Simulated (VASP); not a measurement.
Ni$_{3}$Fe (L1_2) is relaxed at rising pressure, each step from the one before. Symmetry mostly holds the structure type, and other phases were not tried. The k-mesh is the same at every pressure.

Data:

```
FeNi3
1.0
    3.48609     0.00000     0.00000
    0.00000     3.48609     0.00000
    0.00000     0.00000     3.48609
Fe Ni
1 3
Direct
  0.00000   0.00000   0.00000
  0.00000   0.50000   0.50000
  0.50000   0.00000   0.50000
  0.50000   0.50000   0.00000
```
Starting moments (μB, in the order of the record's atoms Fe Ni Ni Ni): 2.8 0.6 0.6 0.6.

These are PBEsol GGA, VASP's PBE PAW potentials (set 64) (plane waves; VASP 6.6.1) values and carry that method's errors. Settings: 500 eV cut-off, 9×9×9 Γ-centred mesh, first-order Methfessel-Paxton smearing of 0.10 eV, potentials Fe Ni.

| P (GPa) | V (Å³/atom) | H − H(0) (eV/atom) | space group | gap on the mesh (eV) | k-mesh |
|---|---|---|---|---|---|
| 0 | 10.59 | 0.000 | Pm-3m | 0.00 | 9×9×9 |
| 5 | 10.37 | 0.327 | Pm-3m | 0.00 | 9×9×9 |
| 10 | 10.17 | 0.647 | Pm-3m | 0.00 | 9×9×9 |
| 20 | 9.84 | 1.271 | Pm-3m | 0.00 | 9×9×9 |
| 30 | 9.55 | 1.876 | Pm-3m | 0.00 | 9×9×9 |
| 45 | 9.20 | 2.752 | Pm-3m | 0.00 | 9×9×9 |

Pressures at which the relaxation failed are left out.

The compound is Ni3Fe in the L1_2 structure. The spin order is the one that the start imposed; others were not tried in this run.
